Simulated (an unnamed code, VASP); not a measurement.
## ZrTeSe in two plane-wave programs

Wanted: the spread between two codes on one cell, functional and k mesh. The cell is taken from a series of runs on this material, whose earlier steps may have relaxed, scaled, displaced or heated it; both programs get it as it stands.

Main program and level: unnamed code; plane waves, with VASP 6.6.1 beside it; zone-centre phonons at PBE.

### 1. The starting structure

The cell holds 3 atoms: 1 Zr, 1 Se and 1 Te. Its edges and angles: a = 3.811 Å, b = 3.870 Å, c = 30.000 Å, α = 90.0°, β = 90.0°, γ = 119.5°. Vacuum lies along c.

### 2. VASP: zone-centre phonons, PBE

Second derivatives magnify differences that forces hide, and they need a tight electronic threshold.

Lines of VASP's logs that name or quote its potential files are left out.

Input file INCAR:

```
SYSTEM = ZrTeSe
PREC = Accurate
ENCUT = 500
EDIFF = 1E-08
NELM = 120
ISMEAR = 1
SIGMA = 0.2
LREAL = .FALSE.
ALGO = Normal
GGA = PE
NBANDS = 18
LASPH = .TRUE.
LORBIT = 11
LWAVE = .FALSE.
LCHARG = .FALSE.
ISIF = 2
IBRION = 8
GGA_COMPAT = .FALSE.
NELMDL = -8
KPAR = 2
```

Input file POSCAR:

```
ZrTeSe
1.0
    3.8112030030      0.0000000000      0.0000000000
   -1.9056015015      3.3679577751      0.0000000000
    0.0000000000      0.0000000000     30.0000000000
Zr Se Te
1 1 1
Direct
    0.0003875083      0.0007750167      0.3367078085
    0.3312899606      0.6625799212      0.3867537389
    0.6683225310      0.3366450621      0.2732051193
```

Input file KPOINTS:

```
Automatic mesh
0
Gamma
12 12 1
0 0 0
```

The projector-augmented-wave data sets are Zr_sv, Se and Te (PBE family, release 64).

Run with:

```
$ mpirun -np 2 vasp_std
```

Numbers of over 12 decimals in the logs are rounded to 6 here.

Output:

```text
[banner, memory and clock lines left out]
running    2 mpi-ranks, on    1 nodes
 distrk:  each k-point on    1 cores,    2 groups
 distr:  one band on    1 cores,    1 groups

 POSCAR found type information on POSCAR ZrSeTe
 POSCAR found :  3 types and       3 ions
 LDA part: xc-table for (Slater+PW92), standard interpolation
 POSCAR, INCAR and KPOINTS ok, starting setup
 FFT: planning ... GRIDC
 FFT: planning ... GRID_SOFT
 FFT: planning ... GRID
 WAVECAR not read
 entering main loop
       N       E                     dE             d eps       ncg     rms          rms(c)
DAV:   1     0.176938771834E+03    0.17694E+03   -0.92003E+03  1940   0.916E+02
DAV:   2     0.826726238343E+00   -0.17611E+03   -0.17193E+03  2164   0.209E+02
DAV:   3    -0.183990359405E+02   -0.19226E+02   -0.19170E+02  2668   0.670E+01
DAV:   4    -0.198318388749E+02   -0.14328E+01   -0.14299E+01  2456   0.130E+01
DAV:   5    -0.198601854769E+02   -0.28347E-01   -0.28328E-01  2394   0.237E+00
DAV:   6    -0.198607780928E+02   -0.59262E-03   -0.59249E-03  2320   0.325E-01
DAV:   7    -0.198607918594E+02   -0.13767E-04   -0.13765E-04  2454   0.476E-02
DAV:   8    -0.198607923728E+02   -0.51335E-06   -0.51357E-06  2328   0.759E-03    0.124E+01
DAV:   9    -0.186210050222E+02    0.12398E+01   -0.56435E+00  1718   0.119E+01    0.581E+00
DAV:  10    -0.185439473735E+02    0.77058E-01   -0.10622E+00  1934   0.451E+00    0.234E+00
DAV:  11    -0.185217648179E+02    0.22183E-01   -0.18442E-01  2108   0.214E+00    0.830E-01
DAV:  12    -0.185211355396E+02    0.62928E-03   -0.13685E-02  2204   0.720E-01    0.313E-01
DAV:  13    -0.185198332433E+02    0.13023E-02   -0.38809E-03  2216   0.394E-01    0.102E-01
DAV:  14    -0.185194191278E+02    0.41412E-03   -0.76514E-04  2208   0.154E-01    0.613E-02
[...]
DAV:  24    -0.185197581716E+02   -0.50121E-05   -0.15208E-07  1926   0.950E-04    0.261E-04
DAV:  25    -0.185197597994E+02   -0.16279E-05   -0.12949E-08  1776   0.376E-04    0.217E-04
DAV:  26    -0.185197614240E+02   -0.16245E-05   -0.34388E-08  1784   0.430E-04    0.898E-05
DAV:  27    -0.185197616428E+02   -0.21880E-06   -0.28401E-10  1808   0.116E-04    0.583E-05
DAV:  28    -0.185197617632E+02   -0.12040E-06    0.57255E-10  1442   0.743E-05    0.252E-05
DAV:  29    -0.185197618025E+02   -0.39277E-07    0.79980E-10  1444   0.455E-05    0.148E-05
DAV:  30    -0.185197618128E+02   -0.10374E-07    0.10187E-09  1298   0.190E-05    0.667E-06
DAV:  31    -0.185197618182E+02   -0.53783E-08    0.10332E-09  1218   0.134E-05
   1 F= -.18519762E+02 E0= -.18519394E+02  d E =-.110364E-02
 Linear response reoptimize wavefunctions to high precision
DAV:   1    -0.185197618188E+02   -0.61164E-09    0.10409E-09  1174   0.482E-06
DAV:   2    -0.185197618188E+02    0.54570E-10    0.10416E-09  1024   0.184E-06
DAV:   3    -0.185197618188E+02   -0.29104E-10    0.10488E-09  1014   0.100E-06
 Linear response DOF=           9
 Linear response progress:
  Degree of freedom:   1/  9
       N       E                     dE             d eps       ncg     rms          rms(c)
RMM:   1    -0.715468781375E+00   -0.71547E+00    0.32679E+00  2764   0.154E+01
RMM:   2    -0.664143852698E+00    0.51325E-01   -0.26056E-01  4336   0.310E+00    0.206E-01
RMM:   3    -0.666437589496E+00   -0.22937E-02   -0.39862E-02  4984   0.960E-01    0.833E-02
RMM:   4    -0.668949731905E+00   -0.25121E-02   -0.73771E-03  6598   0.322E-01    0.534E-02
RMM:   5    -0.669409297341E+00   -0.45957E-03   -0.82206E-04  6637   0.111E-01    0.224E-02
RMM:   6    -0.669394670275E+00    0.14627E-04   -0.12176E-04  6870   0.531E-02    0.359E-03
RMM:   7    -0.669367830342E+00    0.26840E-04   -0.49676E-05  7117   0.284E-02    0.155E-03
RMM:   8    -0.669364605916E+00    0.32244E-05   -0.42791E-05  7244   0.176E-02    0.113E-03
RMM:   9    -0.669371107412E+00   -0.65015E-05   -0.33706E-05  7255   0.118E-02    0.560E-04
RMM:  10    -0.669377011506E+00   -0.59041E-05   -0.28411E-05  7177   0.859E-03    0.172E-04
RMM:  11    -0.669378795026E+00   -0.17835E-05   -0.23326E-05  7365   0.650E-03    0.114E-04
RMM:  12    -0.669379363542E+00   -0.56852E-06   -0.19779E-05  7419   0.509E-03    0.136E-04
[...]
RMM:   9    -0.808176833341E-01   -0.13731E-05    0.14271E-06  6914   0.168E-03    0.276E-04
RMM:  10    -0.808183002735E-01   -0.61694E-06   -0.16037E-06  6964   0.929E-04    0.437E-05
RMM:  11    -0.808180486666E-01    0.25161E-06    0.87144E-07  7072   0.518E-04    0.513E-05
RMM:  12    -0.808180530881E-01   -0.44215E-08   -0.61627E-07  7166   0.295E-04    0.161E-05
RMM:  13    -0.808181030970E-01   -0.50009E-07    0.21385E-07  7032   0.172E-04    0.758E-06
RMM:  14    -0.808180802600E-01    0.22837E-07   -0.21455E-07  6973   0.101E-04    0.113E-05
RMM:  15    -0.808181125801E-01   -0.32320E-07    0.54914E-08  6979   0.630E-05    0.382E-06
RMM:  16    -0.808181293165E-01   -0.16736E-07   -0.55784E-08  7192   0.394E-05    0.312E-06
RMM:  17    -0.808181178134E-01    0.11503E-07    0.38710E-08  6748   0.263E-05    0.331E-06
RMM:  18    -0.808181233068E-01   -0.54935E-08   -0.29489E-08  6947   0.182E-05    0.113E-06
 first order change of Fermi-energy  -0.83284E-03
 force on displaced ion       2 direction 1 :  -4.067   0.010   0.000
 Linear response progress:
  Degree of freedom:   5/  9
[...]
RMM:   6    -0.114630798194E+00    0.13526E-04   -0.23827E-05  3721   0.177E-02    0.524E-03
RMM:   7    -0.114612682111E+00    0.18116E-04   -0.55869E-06  3718   0.985E-03    0.135E-03
RMM:   8    -0.114612684960E+00   -0.28494E-08   -0.12382E-06  3921   0.475E-03    0.622E-04
RMM:   9    -0.114612235457E+00    0.44950E-06    0.30987E-06  3922   0.249E-03    0.251E-04
RMM:  10    -0.114612188899E+00    0.46558E-07    0.29269E-06  3975   0.132E-03    0.141E-04
RMM:  11    -0.114611270015E+00    0.91888E-06    0.12874E-06  3879   0.789E-04    0.824E-05
RMM:  12    -0.114610960564E+00    0.30945E-06    0.97587E-07  3923   0.462E-04    0.482E-05
RMM:  13    -0.114610700426E+00    0.26014E-06    0.23508E-07  3713   0.327E-04    0.301E-05
RMM:  14    -0.114610741326E+00   -0.40900E-07    0.59745E-07  3947   0.180E-04    0.152E-05
RMM:  15    -0.114610763912E+00   -0.22586E-07    0.17925E-07  4020   0.102E-04    0.124E-05
RMM:  16    -0.114610748880E+00    0.15032E-07    0.19298E-07  3839   0.621E-05    0.583E-06
RMM:  17    -0.114610786268E+00   -0.37388E-07    0.35001E-08  3658   0.445E-05    0.478E-06
RMM:  18    -0.114610799570E+00   -0.13302E-07    0.63792E-08  3647   0.335E-05    0.217E-06
RMM:  19    -0.114610806312E+00   -0.67424E-08    0.12424E-08  3841   0.225E-05    0.108E-06
 first order change of Fermi-energy  -0.10086E+01
 force on displaced ion       2 direction 3 :   0.000   0.148  -7.575
 Linear response progress:
  Degree of freedom:   7/  9
       N       E                     dE             d eps       ncg     rms          rms(c)
RMM:   1    -0.452716457936E-01   -0.45272E-01   -0.10167E-02  6598   0.814E-01
RMM:   2    -0.422318360016E-01    0.30398E-02   -0.57890E-03  5475   0.284E-01    0.656E-02
RMM:   3    -0.423651244708E-01   -0.13329E-03   -0.54530E-04  5620   0.923E-02    0.429E-02
RMM:   4    -0.424600142339E-01   -0.94890E-04   -0.14671E-04  6059   0.397E-02    0.277E-02
RMM:   5    -0.426082633357E-01   -0.14825E-03   -0.42338E-05  5521   0.293E-02    0.383E-03
RMM:   6    -0.426042543589E-01    0.40090E-05   -0.13613E-05  6284   0.110E-02    0.244E-03
RMM:   7    -0.426053635178E-01   -0.11092E-05   -0.25197E-06  6640   0.526E-03    0.841E-04
RMM:   8    -0.426041055387E-01    0.12580E-05   -0.38535E-06  6792   0.235E-03    0.463E-04
RMM:   9    -0.426046545359E-01   -0.54900E-06   -0.27263E-06  6753   0.133E-03    0.227E-04
RMM:  10    -0.426050480000E-01   -0.39346E-06    0.77231E-07  6925   0.725E-04    0.150E-04
RMM:  11    -0.426052815129E-01   -0.23351E-06   -0.60068E-07  6881   0.418E-04    0.315E-05
RMM:  12    -0.426052779910E-01    0.35219E-08    0.35232E-07  7151   0.235E-04    0.175E-05
RMM:  13    -0.426053028022E-01   -0.24811E-07   -0.33441E-07  7056   0.138E-04    0.110E-05
RMM:  14    -0.426053212353E-01   -0.18433E-07    0.90250E-08  7116   0.837E-05    0.418E-06
RMM:  15    -0.426053360421E-01   -0.14807E-07   -0.12151E-07  7062   0.521E-05    0.479E-06
RMM:  16    -0.426053322968E-01    0.37453E-08    0.46019E-08  6894   0.340E-05    0.333E-06
 first order change of Fermi-energy  -0.97089E-03
 force on displaced ion       3 direction 1 :  -2.359  -0.002   0.002
 Linear response progress:
  Degree of freedom:   8/  9
       N       E                     dE             d eps       ncg     rms          rms(c)
RMM:   1    -0.458390495735E-01   -0.45839E-01   -0.97470E-03  3850   0.814E-01
RMM:   2    -0.426917361174E-01    0.31473E-02   -0.58257E-03  3148   0.284E-01    0.665E-02
RMM:   3    -0.428272681915E-01   -0.13553E-03   -0.56786E-04  3272   0.942E-02    0.439E-02
RMM:   4    -0.429201677587E-01   -0.92900E-04   -0.14853E-04  3536   0.399E-02    0.292E-02
RMM:   5    -0.430743302597E-01   -0.15416E-03   -0.42702E-05  3181   0.298E-02    0.399E-03
RMM:   6    -0.430726538696E-01    0.16764E-05   -0.12902E-05  3653   0.112E-02    0.289E-03
RMM:   7    -0.430722930740E-01    0.36080E-06   -0.45635E-06  3788   0.557E-03    0.101E-03
RMM:   8    -0.430722510462E-01    0.42028E-07   -0.58651E-06  3947   0.253E-03    0.583E-04
RMM:   9    -0.430723033177E-01   -0.52271E-07   -0.14473E-06  3879   0.145E-03    0.236E-04
RMM:  10    -0.430725184629E-01   -0.21515E-06   -0.22104E-07  4047   0.802E-04    0.103E-04
RMM:  11    -0.430726098557E-01   -0.91393E-07    0.13428E-08  4074   0.448E-04    0.545E-05
RMM:  12    -0.430726330915E-01   -0.23236E-07   -0.23466E-08  4094   0.255E-04    0.149E-05
RMM:  13    -0.430726271420E-01    0.59495E-08   -0.79015E-08  4142   0.151E-04    0.131E-05
 first order change of Fermi-energy  -0.26080E-01
 force on displaced ion       3 direction 2 :  -0.000  -2.437   0.144
 Linear response progress:
  Degree of freedom:   9/  9
       N       E                     dE             d eps       ncg     rms          rms(c)
RMM:   1    -0.827709736866E-01   -0.82771E-01    0.16619E-03  3962   0.856E-01
RMM:   2    -0.784424925705E-01    0.43285E-02   -0.62635E-03  3232   0.305E-01    0.131E-01
RMM:   3    -0.784114474726E-01    0.31045E-04   -0.54615E-04  3214   0.107E-01    0.925E-02
RMM:   4    -0.784673593127E-01   -0.55912E-04   -0.18877E-04  3472   0.508E-02    0.595E-02
RMM:   5    -0.785030477333E-01   -0.35688E-04   -0.59941E-05  3422   0.320E-02    0.265E-02
RMM:   6    -0.785316196917E-01   -0.28572E-04   -0.29683E-05  3316   0.222E-02    0.660E-03
RMM:   7    -0.785304668612E-01    0.11528E-05   -0.10320E-05  3771   0.112E-02    0.267E-03
RMM:   8    -0.785285776748E-01    0.18892E-05   -0.50995E-06  3870   0.518E-03    0.169E-03
RMM:   9    -0.785291667310E-01   -0.58906E-06   -0.44416E-06  3864   0.276E-03    0.853E-04
RMM:  10    -0.785295735854E-01   -0.40685E-06   -0.46969E-07  3761   0.189E-03    0.395E-04
RMM:  11    -0.785297295483E-01   -0.15596E-06   -0.21593E-06  3927   0.917E-04    0.141E-04
RMM:  12    -0.785299524871E-01   -0.22294E-06   -0.64494E-08  3937   0.509E-04    0.790E-05
RMM:  13    -0.785305077722E-01   -0.55529E-06   -0.62928E-07  3852   0.329E-04    0.426E-05
RMM:  14    -0.785307073739E-01   -0.19960E-06   -0.28881E-07  3859   0.191E-04    0.476E-05
RMM:  15    -0.785310001593E-01   -0.29279E-06   -0.50532E-07  3547   0.150E-04    0.413E-05
RMM:  16    -0.785310497218E-01   -0.49563E-07   -0.37831E-07  3729   0.864E-05    0.198E-05
RMM:  17    -0.785310843828E-01   -0.34661E-07   -0.21285E-07  3972   0.494E-05    0.488E-06
RMM:  18    -0.785310875594E-01   -0.31767E-08   -0.36533E-08  3667   0.335E-05    0.487E-06
 first order change of Fermi-energy  -0.61873E+00
 force on displaced ion       3 direction 3 :   0.000   0.132  -7.785
 Linear response finished
```

From OUTCAR (step 2):

```text
ion  position               nearest neighbor table
   1  0.000  0.001  0.337-   2 2.68   2 2.68   2 2.69   3 2.92   3 2.92   3 2.94
   2  0.331  0.663  0.387-   1 2.68   1 2.68   1 2.69
   3  0.668  0.337  0.273-   1 2.92   1 2.92   1 2.94

  LATTYP: Found a base centered orthorhombic cell.
 ALAT       =     3.8112030030
 B/A-ratio  =     1.7673987832
 C/A-ratio  =     7.8715303216

 Subroutine GETGRP returns: Found  2 space group operations
 (whereof  2 operations were pure point group operations)

The static configuration has the point symmetry C_1h.

 Found     43 irreducible k-points:

   k-points           NKPTS =     43   k-points in BZ     NKDIM =     43   number of bands    NBANDS=     18

   dimension x,y,z NGX =    28 NGY =   28 NGZ =  224
   dimension x,y,z NGXF=    56 NGYF=   56 NGZF=  448

   ENCUT  =  500.0 eV  36.75 Ry    6.06 a.u.   6.95  7.06 54.70*2*pi/ulx,y,z

   NELECT =      24.0000    total number of electrons

 k-points in reciprocal lattice and weights: Automatic mesh
   0.00000000  0.00000000  0.00000000       0.007
   0.08333333 -0.00000000  0.00000000       0.028
   0.16666667  0.00000000  0.00000000       0.028
   0.25000000  0.00000000  0.00000000       0.028
   0.33333333  0.00000000  0.00000000       0.028
   0.41666667  0.00000000  0.00000000       0.028
   0.50000000  0.00000000  0.00000000       0.014
   0.00000000  0.08333333  0.00000000       0.014
   0.08333333  0.08333333  0.00000000       0.028
[...]
0.16666667  0.41666667  0.00000000       0.014
   0.00000000  0.50000000  0.00000000       0.007

 average (electrostatic) potential at core
       1 -87.2910       2 -60.7731       3 -96.5125

  Total        0.7944654      0.1864762      0.0393310      0.0000000     -0.0005540      0.0000000
  in kB        3.3054880      0.7758612      0.1636423      0.0000000     -0.0023050      0.0000000
  external PRESSURE =       1.4149972 kB  Pullay stress =       0.0000000 kB

  energy-cutoff  :      500.00
  volume of cell :      385.08
      direct lattice vectors                 reciprocal lattice vectors
     3.811203003  0.000000000  0.000000000     0.262384344  0.148457918  0.000000000
    -1.905601502  3.367957775  0.000000000     0.000000000  0.296915836  0.000000000
     0.000000000  0.000000000 30.000000000     0.000000000  0.000000000  0.033333333

 POSITION                                       TOTAL-FORCE (eV/Angst)
 -----------------------------------------------------------------------------------
     -0.00000      0.00261     10.10123        -0.000000      0.000588     -0.003207
      0.00000      2.23154     11.60261        -0.000000     -0.000643      0.016342
      1.90560      1.13381      8.19615         0.000000      0.000055     -0.013135
 -----------------------------------------------------------------------------------
    total drift:                                0.000000      0.000148      0.000047

 Eigenvectors and eigenvalues of the dynamical matrix
 ----------------------------------------------------

   1 f  =    7.244978 THz    45.521539 2PiTHz  241.666450 cm-1    29.962808 meV
             X         Y         Z           dx          dy          dz
     -0.000000  0.002610 10.101234     0.000000   -0.028890    0.813736
      0.000000  2.231541 11.602612     0.000000    0.021220   -0.499252
      1.905602  1.133806  8.196154    -0.000000    0.007468   -0.295364

   2 f  =    4.620528 THz    29.031636 2PiTHz  154.124235 cm-1    19.108961 meV
             X         Y         Z           dx          dy          dz
     -0.000000  0.002610 10.101234    -0.000000   -0.012772   -0.175528
      0.000000  2.231541 11.602612     0.000000    0.038625   -0.695406
      1.905602  1.133806  8.196154    -0.000000   -0.020079    0.695372

   3 f  =    4.391217 THz    27.590827 2PiTHz  146.475217 cm-1    18.160604 meV
             X         Y         Z           dx          dy          dz
     -0.000000  0.002610 10.101234    -0.000000   -0.611550   -0.020288
      0.000000  2.231541 11.602612     0.000000    0.782909    0.044744
      1.905602  1.133806  8.196154    -0.000000   -0.101599   -0.018028

   4 f  =    4.304844 THz    27.048134 2PiTHz  143.594149 cm-1    17.803397 meV
             X         Y         Z           dx          dy          dz
     -0.000000  0.002610 10.101234     0.582288   -0.000000   -0.000000
      0.000000  2.231541 11.602612    -0.800927    0.000000   -0.000000
      1.905602  1.133806  8.196154     0.139483   -0.000000    0.000000

   5 f  =    2.823444 THz    17.740221 2PiTHz   94.179949 cm-1    11.676820 meV
             X         Y         Z           dx          dy          dz
     -0.000000  0.002610 10.101234    -0.000000    0.566624    0.015494
      0.000000  2.231541 11.602612    -0.000000    0.345108    0.007283
      1.905602  1.133806  8.196154     0.000000   -0.747782   -0.019160

   6 f  =    2.746585 THz    17.257305 2PiTHz   91.616225 cm-1    11.358959 meV
             X         Y         Z           dx          dy          dz
     -0.000000  0.002610 10.101234     0.596791    0.000000   -0.000000
      0.000000  2.231541 11.602612     0.304599    0.000000   -0.000000
      1.905602  1.133806  8.196154    -0.742334   -0.000000   -0.000000

   7 f/i=    0.000657 THz     0.004127 2PiTHz    0.021907 cm-1     0.002716 meV
             X         Y         Z           dx          dy          dz
     -0.000000  0.002610 10.101234    -0.000000   -0.016157   -0.553275
      0.000000  2.231541 11.602612    -0.000000   -0.015067   -0.514656
      1.905602  1.133806  8.196154    -0.000000   -0.018907   -0.654347

   8 f/i=    0.006053 THz     0.038033 2PiTHz    0.201913 cm-1     0.025034 meV
             X         Y         Z           dx          dy          dz
     -0.000000  0.002610 10.101234     0.552069   -0.000000   -0.000000
      0.000000  2.231541 11.602612     0.515495   -0.000000   -0.000000
      1.905602  1.133806  8.196154     0.655351   -0.000000   -0.000000

   9 f/i=    0.009793 THz     0.061529 2PiTHz    0.326648 cm-1     0.040499 meV
             X         Y         Z           dx          dy          dz
     -0.000000  0.002610 10.101234    -0.000000   -0.551077    0.016075
      0.000000  2.231541 11.602612    -0.000000   -0.515544    0.015214
      1.905602  1.133806  8.196154    -0.000000   -0.655502    0.018860

 ELASTIC MODULI CONTR FROM IONIC RELAXATION (kBar)
 Direction    XX          YY          ZZ          XY          YZ          ZX
 --------------------------------------------------------------------------------
 XX         -93.1380    -55.0060   -125.2497      0.0000     46.5194     -0.0000
 YY         -55.0060    -84.2457   -119.2328      0.0000    -39.6132     -0.0000
 ZZ        -125.2497   -119.2328   -213.6039      0.0000      2.7877     -0.0000
 XY           0.0000      0.0000      0.0000    -22.9880      0.0000     46.0891
 YZ          46.5194    -39.6132      2.7877      0.0000   -119.9423     -0.0000
 ZX          -0.0000     -0.0000     -0.0000     46.0891     -0.0000    -97.9429
 --------------------------------------------------------------------------------
```

[end of part 1 of 2]

[Lines on the potential files, build, host, timing and source positions are cut from VASP's logs without a mark.]

[Logs are printed without paths, hosts, clocks, repeated set-up lines and the standing remarks that a program may print on its own settings, such as how far it seeks lower states.]

[Hosts, paths, dates, database ids (printed as entryN), source tags and the programs' standing remarks are cut or masked in the printed files.]
